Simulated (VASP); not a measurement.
Given:

```
CELL_PARAMETERS angstrom
      0.00000     2.02273     2.02273
      2.02273     0.00000     2.02273
      2.02273     2.02273     0.00000
ATOMIC_POSITIONS crystal
  Ag 0.00000 0.00000 0.00000
```

Method: PBEsol GGA, VASP's PBE PAW potentials (set 64) (plane waves; VASP). Run with 480 eV cut-off, 18×18×18 Γ-centred mesh, first-order Methfessel-Paxton smearing of 0.10 eV, potentials Ag.

Each row applies one change to this cell, which was relaxed at other settings and keeps the small stress of the first row; at a fixed cut-off the stress holds a Pulay part, so it need not integrate to ΔE exactly. Stress is in GPa, positive when the cell is compressed.

```
change                             ΔE (meV/atom)    σxx    σyy    σzz  largest shear component, with its sign (GPa)  largest force (eV/Å)
---------------------------------  -------------  -----  -----  -----  --------------------------------------------  --------------------
none                                         0.0   0.67   0.67   0.67                                          0.00                 0.000
uniaxial strain of +0.5 % along z           -0.2   0.14   0.14  -0.08                                          0.00                 0.000
uniaxial strain of -0.5 % along z            0.5   1.23   1.23   1.43                                          0.00                 0.000
uniaxial strain of +1.0 % along z            0.1  -0.35  -0.35  -0.85                                          0.00                 0.000
uniaxial strain of -1.0 % along z            1.4   1.81   1.81   2.23                                          0.00                 0.000
uniaxial strain of +1.5 % along z            0.7  -0.81  -0.81  -1.60                                          0.00                 0.000
uniaxial strain of -1.5 % along z            2.8   2.40   2.40   3.09                                          0.00                 0.000
uniaxial strain of +2.0 % along z            1.7  -1.28  -1.28  -2.28                                          0.00                 0.000
uniaxial strain of -2.0 % along z            4.6   3.01   3.01   3.97                                          0.00                 0.000
uniaxial strain of +2.5 % along z            3.0  -1.77  -1.77  -2.88                                          0.00                 0.000
uniaxial strain of -2.5 % along z            6.9   3.66   3.66   4.83                                          0.00                 0.000
uniaxial strain of +3.0 % along z            4.6  -2.25  -2.25  -3.44                                          0.00                 0.000
uniaxial strain of -3.0 % along z            9.6   4.33   4.33   5.70                                          0.00                 0.000
```

Failed runs are left out, and for metals the shear rows, which the mesh's noise covers.

The compound is Ag in the fcc structure.
